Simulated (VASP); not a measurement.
All values below come from PBE GGA with D3 dispersion (zero damping), VASP's PBE PAW potentials (set 64) (plane waves; VASP).

A VASP calculation is set up with these files.

### INCAR
```
LCHARG = .False.
LORBIT = 11   # lm-projected
LMAXMIX = 4   # l cut-off of mixed one-centre charges
IVDW = 11   # D3, zero damping
LREAL = .False.   # projection in real space or not
SYSTEM = ZrS2
LWAVE = .False.
SIGMA = 0.05   # width (eV)
ENCUT = 520
ISMEAR = 0   # Gaussian
GGA = PE   # PBE
ALGO = Normal
EDIFF = 1E-7   # SCF stop (eV)
LASPH = .True.   # aspherical one-centre terms
NELM = 100   # most electronic steps
ICHARG = 11   # fixed density
PREC = Accurate
```

### KPOINTS
```
k-points along high-symmetry lines
10
Line-mode
Reciprocal
  0.000000   0.000000   0.000000 ! GAMMA
  0.500000  -0.000000   0.000000 ! M

  0.500000  -0.000000   0.000000 ! M
  0.333333   0.333333   0.000000 ! K

  0.333333   0.333333   0.000000 ! K
  0.000000   0.000000   0.000000 ! GAMMA

  0.000000   0.000000   0.000000 ! GAMMA
  0.000000   0.000000   0.500000 ! A

  0.000000   0.000000   0.500000 ! A
  0.500000  -0.000000   0.500000 ! L

  0.500000  -0.000000   0.500000 ! L
  0.333333   0.333333   0.500000 ! H

  0.333333   0.333333   0.500000 ! H
  0.000000   0.000000   0.500000 ! A

  0.500000  -0.000000   0.500000 ! L
  0.500000  -0.000000   0.000000 ! M

  0.333333   0.333333   0.500000 ! H
  0.333333   0.333333   0.000000 ! K
```

POSCAR:
```
ZrS2
1
    1.8328573552    -3.1746020845    -0.0000000000
    1.8328573552     3.1746020845     0.0000000000
    0.0000000000     0.0000000000     5.8221774606
Zr S
1 2
Direct
  0.0000000000   1.0000000000   0.0000000000
  0.3333330000   0.6666670000   0.2492401381
  0.6666670000   0.3333330000   0.7507598619
```

POTCAR, in this order: Zr_sv S (PBE.64 set). Program: vasp_std. Read from the step before: CHGCAR.

The resulting files:

File OSZICAR:
```
       N       E                     dE             d eps       ncg     rms          rms(c)
DAV:   1     0.174111940419E+03    0.17411E+03   -0.12282E+04  2880   0.139E+03
DAV:   2    -0.108934231769E+02   -0.18501E+03   -0.18327E+03  3848   0.318E+02
DAV:   3    -0.206689301343E+02   -0.97755E+01   -0.96817E+01  5232   0.656E+01
DAV:   4    -0.208450149958E+02   -0.17608E+00   -0.17603E+00  3776   0.857E+00
DAV:   5    -0.208510446228E+02   -0.60296E-02   -0.60295E-02  4784   0.116E+00
DAV:   6    -0.208511073659E+02   -0.62743E-04   -0.62742E-04  3776   0.150E-01
DAV:   7    -0.208511098034E+02   -0.24376E-05   -0.24373E-05  4728   0.194E-02
DAV:   8    -0.208511098293E+02   -0.25812E-07   -0.26142E-07  3832   0.274E-03
   1 F= -.21493457E+02 E0= -.21493457E+02  d E =-.281878E-28
```

File OUTCAR:
```
 val. band max:        4.8048756214   @ k =   0.0556   0.0000   0.0000

 cond. band min:       5.6210455961   @ k =   0.5000   0.0000   0.5000



 k-point     1 :       0.0000    0.0000    0.0000
  band No.  band energies     occupation
      1     -44.2789      2.00000
      2     -22.3438      2.00000
      3     -22.1880      2.00000
      4     -22.1880      2.00000
      5      -8.0087      2.00000
      6      -6.4881      2.00000
      7       0.2501      2.00000
      8       1.9183      2.00000
      9       1.9183      2.00000
     10       4.6162      2.00000
     11       4.6162      2.00000
     12       4.8013      2.00000
     13       6.2836      0.00000
     14       6.2837      0.00000
     15       7.0473      0.00000
     16       9.5710      0.00000

 k-point     2 :       0.0556    0.0000    0.0000
  band No.  band energies     occupation
      1     -44.2783      2.00000
      2     -22.3420      2.00000
      3     -22.1961      2.00000
      4     -22.1897      2.00000
      5      -7.9763      2.00000
      6      -6.4969      2.00000
      7       0.2943      2.00000
      8       1.8860      2.00000
      9       1.9384      2.00000
     10       4.3827      2.00000
     11       4.5138      2.00000
     12       4.8049      2.00000
     13       6.3324      0.00000
     14       6.4001      0.00000
     15       7.0777      0.00000
     16       9.4374      0.00000

 k-point     3 :       0.1111    0.0000    0.0000
  band No.  band energies     occupation
      1     -44.2767      2.00000
      2     -22.3370      2.00000
      3     -22.2195      2.00000
      4     -22.1947      2.00000
      5      -7.8820      2.00000
      6      -6.5222      2.00000
      7       0.4237      2.00000
      8       1.8067      2.00000
      9       1.9946      2.00000
     10       3.8338      2.00000
     11       4.2790      2.00000
     12       4.7825      2.00000
     13       6.3646      0.00000
     14       6.6720      0.00000
...
```

The density is held fixed in this step, so its total energy and stress have no physical meaning.

The compound is ZrS2 in the 1T layered structure. It was relaxed first.
